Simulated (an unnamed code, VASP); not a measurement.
# GaPCl2 (honeycomb GaP sheet capped with Cl on both sides): VASP beside the unnamed code, part 2 of 2

Wanted: the spread between two codes on one cell, functional and k mesh. Of the first pair: The structure shown is the start of the unnamed-code relaxation below; VASP solves that cell, so the two are compared at the walk's first step.

VASP 6.6.1 and the unnamed code.

So far. Step 4 (Differences): The forces differ by 37 meV/Å r.m.s., which is 6.5 % of the r.m.s. force of 0.566 eV/Å (both taken over all components). Where the cell holds vacuum, a pressure given here is an average over it and none of the material. Step 5 (unnamed code: relaxation, PBE): This is the run of step 2 again, met here at its other cell.

## Step 6: VASP: single point, PBE, cell relaxed in part, pair 2

Level of this step: PBE; plane waves and PAW (Ga_d, P, Cl) (VASP).

The same cell, functional, mesh and smearing now go to VASP, with its own data sets.

Input file INCAR:

```
SYSTEM = GaPCl2
PREC = Accurate
ENCUT = 500
EDIFF = 1E-06
NELM = 120
ISMEAR = -1
SIGMA = 0.05
LREAL = .FALSE.
ALGO = Normal
GGA = PE
NBANDS = 22
LORBIT = 11
LWAVE = .FALSE.
LCHARG = .FALSE.
ISIF = 2
LASPH = .TRUE.
GGA_COMPAT = .FALSE.
EFERMI = MIDGAP
```

Input file POSCAR:

```
GaPCl2
1.0
    3.9933134929      0.0000000000      0.0000000000
   -1.9966567465      3.4583109302      0.0000000000
    0.0000000000      0.0000000000     17.9300000000
Ga P Cl
1 1 2
Direct
    0.3333333333      0.6666666667      0.5194272270
    0.6666666667      0.3333333333      0.4781621690
    0.3333333333      0.6666666667      0.6397278174
    0.6666666667      0.3333333333      0.3626827865
```

Input file KPOINTS:

```
Automatic mesh
0
Gamma
5 5 1
0 0 0
```

PAW data sets: Ga_d, P and Cl (PBE family, release 64).

Run with:

```console
$ mpirun -np 1 vasp_std
```

Numbers of over 12 decimals in the logs are rounded to 6 here.

The log of the run:

```text
[... set-up lines as in an earlier step ...]
 entering main loop
       N       E                     dE             d eps       ncg     rms          rms(c)
DAV:   1     0.251122925090E+03    0.25112E+03   -0.12835E+04   220   0.123E+03
DAV:   2     0.193198456329E+02   -0.23180E+03   -0.22120E+03   310   0.269E+02
DAV:   3    -0.136147982003E+02   -0.32935E+02   -0.32526E+02   274   0.108E+02
DAV:   4    -0.149943612119E+02   -0.13796E+01   -0.13744E+01   318   0.267E+01
[...]
DAV:  21    -0.145672371102E+02   -0.23841E-05   -0.14265E-07   188   0.232E-03    0.361E-04
DAV:  22    -0.145672384393E+02   -0.13291E-05   -0.74106E-08   176   0.134E-03    0.417E-04
DAV:  23    -0.145672387516E+02   -0.31236E-06   -0.25544E-08   188   0.889E-04
   1 F= -.14567239E+02 E0= -.14567239E+02  d E =-.123349E-06
```

From OUTCAR (step 6):

```text
  Total       -0.0225089     -0.0225089     -0.4033311      0.0000000      0.0000000      0.0000000
  in kB       -0.1456420     -0.1456420     -2.6097239      0.0000000      0.0000000      0.0000000
  external PRESSURE =      -0.9670026 kB  Pullay stress =       0.0000000 kB

 POSITION                                       TOTAL-FORCE (eV/Angst)
 -----------------------------------------------------------------------------------
     -0.00000      2.30554      9.31333        -0.000000      0.000000      0.060169
      1.99666      1.15277      8.57345        -0.000000     -0.000000     -0.140292
     -0.00000      2.30554     11.47032        -0.000000     -0.000000     -0.047253
      1.99666      1.15277      6.50290         0.000000     -0.000000      0.127377
 -----------------------------------------------------------------------------------
    total drift:                                0.000000      0.000000     -0.000779

  FREE ENERGIE OF THE ION-ELECTRON SYSTEM (eV)
  ---------------------------------------------------
  free  energy   TOTEN  =       -14.5672387516 eV

  energy  without entropy=      -14.5672386283  energy(sigma->0) =      -14.56723869

[... 1 part as in an earlier step ...]

[... 2 further parts left out ...]
[key lines of the parts left out:]
E-fermi :  -2.4522
```

## Step 7: Differences

What differs besides the data sets and the points named for the pairs above, as far as they apply: the cutoff is 420 eV in the unnamed code and 500 eV in VASP; the unnamed code's pressure holds a Pulay correction, VASP's none. Total energies have different zeros and are not compared.

Both answers:

```csv
quantity,unnamed code,VASP,difference
pressure (GPa),-0.02,-0.10,+0.08
gap on the k mesh (eV),1.423,1.415,+0.007
```

Forces (eV/Å; atoms numbered as in POSCAR):

```csv
atom,"unnamed code x, y, z","VASP x, y, z"
Ga1,"0.000, 0.000, 0.029","0.000, 0.000, 0.060"
P2,"0.000, 0.000, -0.041","0.000, 0.000, -0.140"
Cl3,"0.000, 0.000, -0.020","0.000, 0.000, -0.047"
Cl4,"0.000, 0.000, 0.031","0.000, 0.000, 0.127"
```

The forces differ by 42 meV/Å r.m.s., where the r.m.s. force is 0.018 eV/Å in the unnamed code and 0.059 eV/Å in VASP: the atoms lie near their places of rest in the unnamed code, so a percentage would say little (all taken over all components). A gap on the mesh is an upper bound, since the band edges may lie between its points. Where the cell holds vacuum, a pressure given here is an average over it and none of the material.

## Step 8: unnamed code: relaxation, PBE

The two programs are compared at the cell with which this relaxation starts, whose forces are those of its first step.

The structure compared here is the start of the unnamed-code relaxation; VASP solves that cell, so the two are compared at the walk's first step.

Input file input.yaml:

```yaml
crystal:
  lattice:
    - [3.9933134929, 0.0, 0.0]
    - [-1.9966567465, 3.4583109302, 0.0]
    - [0.0, 0.0, 17.93]
  atoms:
    - { symbol: Ga, position: [0.3333333333, 0.6666666667, 0.519427227] }
    - { symbol: P, position: [0.6666666667, 0.3333333333, 0.478162169] }
    - { symbol: Cl, position: [0.3333333333, 0.6666666667, 0.6397278174] }
    - { symbol: Cl, position: [0.6666666667, 0.3333333333, 0.3626827865] }
kpoints:
  mp_grid: { grid: [7, 7, 1] }
scf:
  occupations: { method: fermi_dirac, width: 0.05 }
  max_iter: 100
hamiltonian:
  xc: pbe
relax:
  adjacent_minimum: "off"
  f_tol: 0.01
  max_steps: 60
  cell: { fix: [c, alpha, beta] }
```

Run with:

```console
$ dft run input.yaml --threads 4 --pin off --max-ram 10240MiB --backend cpu --events-out ev --progress --plain --runs-dir out
```

The log of the run:

```text
[...]
Crystal: 4 atoms, lattice volume = 247.615 Å³
Basis set: ecut = 420 eV, 4907 PW (Γ), exchange–correlation on 54×54×240 points (8 copies of the dense FFT grid, shifted against one another)
Bands: 20, of which v1, the nominal top of the filled ones, is band 16 counted from 1 (15 counted from 0)
Symmetry: 6 space group operations
[...]
k-points: 8 of 49 (time reversal used)
[...]
--- Relaxed structure (3 steps of the walk, 3 accepted, 1 SCFs on fresh bases) ---
[...]
cell:  # Å, volume = 247.5098 Å³
    - [3.992461, 2.8861407593235513e-11, 0]
    - [-1.996231, 3.457573, 0]
    - [0, 0, 17.93]
  atoms:
    - { symbol: Ga, position: [0.333333, 0.666667, 0.519490] }
    - { symbol: P, position: [0.666667, 0.333333, 0.478070] }
    - { symbol: Cl, position: [0.333333, 0.666667, 0.639696] }
    - { symbol: Cl, position: [0.666667, 0.333333, 0.362744] }
[key lines of the parts left out:]
SCF converged after 5 iterations
Free energy (F): -6700.327155 eV
Fermi energy:    -1.797519 eV
P = ⅓ Tr σ = 0.0020 GPa (0.020 kbar)
```

It took 3.9 s on 4 threads of Arm Neoverse V1, shared host; peak memory 0.47 GiB.

## Step 9: VASP: single point, PBE, start cell, pair 3

The same cell, functional, mesh and smearing now go to VASP, with its own data sets.

Edit INCAR of step 6 so:

```diff
@@ -2,3 +2,3 @@
 PREC = Accurate
-ENCUT = 500
+ENCUT = 400
 EDIFF = 1E-06
```

Input file POSCAR:

```
GaPCl2
1.0
    3.9933130000      0.0000000000      0.0000000000
   -1.9966570000      3.4583110000      0.0000000000
    0.0000000000      0.0000000000     17.9300000000
Ga P Cl
1 1 2
Direct
    0.3333334650      0.6666667631      0.5194272170
    0.6666667854      0.3333332369      0.4781621863
    0.3333334650      0.6666667631      0.6397278305
    0.6666667854      0.3333332369      0.3626827663
```

Input file KPOINTS:

```
Automatic mesh
0
Gamma
7 7 1
0 0 0
```

Run with:

```console
$ mpirun -np 1 vasp_std
```

The log of the run:

```text
[... set-up lines as in an earlier step ...]
 entering main loop
       N       E                     dE             d eps       ncg     rms          rms(c)
DAV:   1     0.235037757222E+03    0.23504E+03   -0.11666E+04   360   0.106E+03
DAV:   2     0.182598237978E+02   -0.21678E+03   -0.20860E+03   486   0.247E+02
DAV:   3    -0.137412628384E+02   -0.32001E+02   -0.31667E+02   432   0.101E+02
DAV:   4    -0.150070181925E+02   -0.12658E+01   -0.12634E+01   510   0.243E+01
[...]
DAV:  21    -0.145826923064E+02   -0.21454E-05   -0.11384E-07   308   0.222E-03    0.481E-04
DAV:  22    -0.145826938365E+02   -0.15300E-05   -0.60128E-08   278   0.127E-03    0.329E-04
DAV:  23    -0.145826942525E+02   -0.41602E-06   -0.21493E-08   290   0.861E-04
   1 F= -.14582694E+02 E0= -.14582694E+02  d E =-.649116E-07
```

OUTCAR, selected parts (step 9):

```text
  Total       -0.0774794     -0.0774794     -0.4548904      0.0000000      0.0000000     -0.0000000
  in kB       -0.5013249     -0.5013250     -2.9433347      0.0000001      0.0000000     -0.0000000
  external PRESSURE =      -1.3153282 kB  Pullay stress =       0.0000000 kB

 POSITION                                       TOTAL-FORCE (eV/Angst)
 -----------------------------------------------------------------------------------
     -0.00000      2.30554      9.31333         0.000000     -0.000000      0.060272
      1.99666      1.15277      8.57345         0.000000      0.000000     -0.145725
     -0.00000      2.30554     11.47032         0.000000      0.000000     -0.045480
      1.99666      1.15277      6.50290        -0.000000      0.000000      0.130933
 -----------------------------------------------------------------------------------
    total drift:                               -0.001277     -0.000075     -0.001505

  FREE ENERGIE OF THE ION-ELECTRON SYSTEM (eV)
  ---------------------------------------------------
  free  energy   TOTEN  =       -14.5826942525 eV

  energy  without entropy=      -14.5826941876  energy(sigma->0) =      -14.58269422

[... 3 further parts left out ...]
[key lines of the parts left out:]
E-fermi :  -2.4523
```

## Step 10: Differences

Forces (eV/Å; atoms numbered as in POSCAR):

```csv
atom,"unnamed code x, y, z","VASP x, y, z"
Ga1,"0.000, 0.000, 0.030","0.000, 0.000, 0.060"
P2,"0.000, 0.000, -0.047","0.000, 0.000, -0.146"
Cl3,"0.000, 0.000, -0.018","0.000, 0.000, -0.045"
Cl4,"0.000, 0.000, 0.035","0.000, 0.000, 0.131"
```

The forces differ by 41 meV/Å r.m.s., where the r.m.s. force is 0.020 eV/Å in the unnamed code and 0.061 eV/Å in VASP: the atoms lie near their places of rest in the unnamed code, so a percentage would say little (all taken over all components). Where the cell holds vacuum, a pressure given here is an average over it and none of the material.

## Step 11: Outcome

* r.m.s. force difference (single point, PBE, start cell, pair 1): 6.5 % of the r.m.s. force
* r.m.s. force difference (single point, PBE, cell relaxed in part, pair 2): 42 meV/Å
* r.m.s. force difference (single point, PBE, start cell, pair 3): 41 meV/Å

What this shows: The r.m.s. force difference is 42 meV/Å (single point, PBE, cell relaxed in part, pair 2), beyond the 12 meV/Å picked in this series as the mark of a large difference. What causes the difference of the single point, PBE, start cell, pair 1 pair stays open here. What causes the difference of the single point, PBE, cell relaxed in part, pair 2 pair stays open here. What causes the difference of the single point, PBE, start cell, pair 3 pair stays open here. 1 further pair of this series is not shown here. Such differences can come from data sets, numerical settings and the points named under the comparisons, not from the functional's error against experiment.

[Lines on the potential files, build, host, timing and source positions are cut from VASP's logs without a mark.]

[Logs are printed without paths, hosts, clocks, repeated set-up lines and the standing remarks that a program may print on its own settings, such as how far it seeks lower states.]

[Hosts, paths, dates, database ids (printed as entryN), source tags and the programs' standing remarks are cut or masked in the printed files.]

[VASP runs that did not converge can be left out without a line of their own.]
